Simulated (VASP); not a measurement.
Input of a VASP 6.6.1 run:

The input INCAR:

```
SYSTEM = MgSnO2
ALGO = Normal
EDIFF = 1E-6
ENCUT = 520
GGA = PE
ISIF = 2
ISMEAR = 0
KPAR = 8
LASPH = .True.
LCHARG = .False.
LREAL = .False.
LWAVE = .False.
NBANDS = 38
NELM = 100
PREC = Accurate
SIGMA = 0.02
```

File KPOINTS:

```
k-points
0
Gamma
  4 4 4
  0 0 0
```

Contents of POSCAR:

```
MgSnO2
1.0
    3.9006110000     -3.7823000000      0.0000000000
    3.9006110000      3.7823000000      0.0000000000
   -3.3594880000      0.0000000000      4.4338140000
Mg Sn O
2 2 4
Direct
    0.5447560000      0.4552440000      0.2500000000
    0.4552440000      0.5447560000      0.7500000000
    0.8654460000      0.1345540000      0.7500000000
    0.1345540000      0.8654460000      0.2500000000
    0.2205120000      0.5287410000      0.9318340000
    0.4712590000      0.7794880000      0.5681660000
    0.5287410000      0.2205120000      0.4318340000
    0.7794880000      0.4712590000      0.0681660000
```

Potentials or basis: VASP PAW PBE potentials, release 64 (Mg, Sn_d, O).

Command:

```sh
$ cat potpaw_PBE.64/Mg/POTCAR potpaw_PBE.64/Sn_d/POTCAR potpaw_PBE.64/O/POTCAR > POTCAR
$ mpirun -np 8 vasp_std > vasp.out
```

**Question.** Predict the largest force.

**Answer.** 0.019 eV/Å.

**Question.** What does it give for the pressure?

**Answer.** 0.3 GPa.

**Question.** What does it give for the band gap on the k mesh?

**Answer.** 1.07 eV, indirect (least direct gap 1.31 eV).

Forces on the atoms (eV/Å):
```
Mg   0.000  0.008  0.000
Mg   0.000 -0.008  0.000
Sn   0.000  0.019  0.000
Sn   0.000 -0.019  0.000
O    0.000 -0.005  0.004
O    0.000 -0.005 -0.004
O    0.000  0.005  0.004
O    0.000  0.005 -0.004
```

Caveat: spin-orbit coupling is left out, which moves the levels of the heavy elements. A k mesh can miss the band edges.

Run time: the PBE single point behind this (8 atoms in its input) needed 18 s (wall time) on 8 MPI ranks of Intel Xeon Platinum 8488C (Sapphire Rapids). The host was shared with other jobs.
